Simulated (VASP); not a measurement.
GW runs with VASP on BeO (wurtzite), on PBE orbitals with a Kohn-Sham gap of 7.64 eV on the mesh.

```cif
data_Be2O2
_chemical_formula_sum 'Be2 O2'
_space_group_name_H-M_alt 'P63mc'
_space_group_IT_number 186
_space_group_name_Hall 'P 6c -2c'
_cell_length_a 2.70000
_cell_length_b 2.70000
_cell_length_c 4.38000
_cell_angle_alpha 90.000
_cell_angle_beta 90.000
_cell_angle_gamma 120.000
loop_
_atom_site_label
_atom_site_type_symbol
_atom_site_symmetry_multiplicity
_atom_site_Wyckoff_symbol
_atom_site_fract_x
_atom_site_fract_y
_atom_site_fract_z
_atom_site_occupancy
Be1 Be 2 b 0.33333 0.66667 0.00000 1
O1 O 2 b 0.33333 0.66667 0.37800 1
```

Run with PREC = Normal, 500 eV cut-off, 4×4×2 Γ-centred mesh, Gaussian smearing of 0.010 eV, potentials Be_sv_GW O_GW_new.

The mesh is coarse and the basis finite, so the quasiparticle values are not converged.

```json
[
 {"run": "run 1", "level": "G0W0@PBE, 1 step(s)", "NBANDS": "128", "ENCUTGW (eV)": "150", "QP gap (eV)": "10.40", "smallest direct QP gap (eV)": "10.40"},
 {"run": "run 2", "level": "G0W0@PBE, 1 step(s)", "NBANDS": "320", "ENCUTGW (eV)": "200", "QP gap (eV)": "?", "smallest direct QP gap (eV)": "?"}
]
```

Task: What belongs in the gaps?

Result: 
- run 2, QP gap (eV): 10.55
- run 2, smallest direct QP gap (eV): 10.55

Left out are failed runs and those that VASP or the mesh makes unfit.

The compound is BeO in the wurtzite structure. The cell was not relaxed at this level.
